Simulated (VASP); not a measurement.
Method: PBE GGA with D4 dispersion, VASP's PBE PAW potentials (set 64) (plane waves; VASP 6.6.1).

A VASP calculation is set up with these files.

**POSCAR**
```
Tm
1
    1.7681809226    -3.0625792653     0.0000000000
    1.7681809226     3.0625792653    -0.0000000000
    0.0000000000    -0.0000000000     5.4744571243
Tm
2
Direct
  0.3333330000   0.6666670000   0.2500000000
  0.6666670000   0.3333330000   0.7500000000
```

### KPOINTS
```
k-points along high-symmetry lines
10
Line-mode
Reciprocal
  0.000000   0.000000   0.000000 ! GAMMA
 -0.000000   0.500000   0.000000 ! M

 -0.000000   0.500000   0.000000 ! M
 -0.333333   0.666667   0.000000 ! K

 -0.333333   0.666667   0.000000 ! K
  0.000000   0.000000   0.000000 ! GAMMA

  0.000000   0.000000   0.000000 ! GAMMA
  0.000000   0.000000   0.500000 ! A

  0.000000   0.000000   0.500000 ! A
 -0.000000   0.500000   0.500000 ! L

 -0.000000   0.500000   0.500000 ! L
 -0.333333   0.666667   0.500000 ! H

 -0.333333   0.666667   0.500000 ! H
  0.000000   0.000000   0.500000 ! A

 -0.000000   0.500000   0.500000 ! L
 -0.000000   0.500000   0.000000 ! M

 -0.333333   0.666667   0.500000 ! H
 -0.333333   0.666667   0.000000 ! K
```

**INCAR**
```
# general
SYSTEM  = Tm
PREC    = Accurate
ENCUT   = 520
LREAL   = .FALSE.
LASPH   = .TRUE.
ICHARG  = 11

# electronic loop
EDIFF   = 1E-7
NELM    = 100
ALGO    = Normal
LMAXMIX = 6

# smearing
ISMEAR  = 0
SIGMA   = 0.05

# functional
GGA     = PE
IVDW    = 13

# output
LWAVE   = .FALSE.
LCHARG  = .FALSE.
LORBIT  = 11
```

POTCAR, in this order: Tm_3 (PBE.64 set). Program: vasp_std. Read from the step before: CHGCAR.

The resulting files:

OSZICAR:
```
       N       E                     dE             d eps       ncg     rms          rms(c)
DAV:   1     0.659383351993E+02    0.65938E+02   -0.85492E+03  2372   0.131E+03
DAV:   2    -0.453173901666E+01   -0.70470E+02   -0.69274E+02  2414   0.400E+02
DAV:   3    -0.912313420686E+01   -0.45914E+01   -0.40985E+01  3861   0.624E+01
DAV:   4    -0.923643110142E+01   -0.11330E+00   -0.10897E+00  3659   0.826E+00
DAV:   5    -0.923800930985E+01   -0.15782E-02   -0.15763E-02  3236   0.866E-01
DAV:   6    -0.923805380991E+01   -0.44500E-04   -0.44496E-04  3756   0.139E-01
DAV:   7    -0.923805455138E+01   -0.74147E-06   -0.74124E-06  3398   0.138E-02
DAV:   8    -0.923805455856E+01   -0.71873E-08   -0.72687E-08  2668   0.172E-03
   1 F= -.96140977E+01 E0= -.96117725E+01  d E =-.465040E-02
```

File OUTCAR:
```
 val. band max:        3.0680366637   @ k =   0.0000   0.3333   0.0000

 cond. band min:       3.0761003674   @ k =  -0.2593   0.5185   0.5000



 k-point     1 :       0.0000    0.0000    0.0000
  band No.  band energies     occupation
      1     -22.6720      2.00000
      2     -22.1659      2.00000
      3     -22.1659      2.00000
      4     -22.0619      2.00000
      5     -22.0619      2.00000
      6     -22.0132      2.00000
      7      -2.7388      2.00000
      8       0.6677      2.00000
      9       4.0189      0.00000
     10       5.0079      0.00000
     11       5.0079      0.00000
     12       5.5217      0.00000
     13       5.7709      0.00000

 k-point     2 :       0.0000    0.0556    0.0000
  band No.  band energies     occupation
      1     -22.6661      2.00000
      2     -22.1774      2.00000
      3     -22.1700      2.00000
      4     -22.0742      2.00000
      5     -22.0633      2.00000
      6     -22.0162      2.00000
      7      -2.6640      2.00000
      8       0.7417      2.00000
      9       3.9436      0.00000
     10       4.7889      0.00000
     11       5.0786      0.00000
     12       5.6628      0.00000
     13       5.7055      0.00000

 k-point     3 :       0.0000    0.1111    0.0000
  band No.  band energies     occupation
      1     -22.6487      2.00000
      2     -22.2104      2.00000
      3     -22.1815      2.00000
      4     -22.1092      2.00000
      5     -22.0674      2.00000
      6     -22.0252      2.00000
      7      -2.4437      2.00000
      8       0.9552      2.00000
      9       3.7346      0.00000
     10       4.3836      0.00000
     11       5.2895      0.00000
     12       5.4107      0.00000
     13       5.8986      0.00000

 k-point     4 :       0.0000    0.1667    0.0000
  band No.  band energies     occupation
      1     -22.6209      2.00000
      2     -22.2612      2.00000
      3     -22.1987      2.00000
      4     -22.1617      2.00000
...
```

The 4f electrons are frozen in the core of the lanthanide potential, so 4f levels and their magnetism are missing. The run gives a metal: bands cross the Fermi level, and the "val. band max" and "cond. band min" lines only mark the sampled levels next to it, not the edges of a gap. The density is held fixed in this step, so its total energy and stress have no physical meaning.

The compound is Tm in the hcp structure. It was relaxed first.
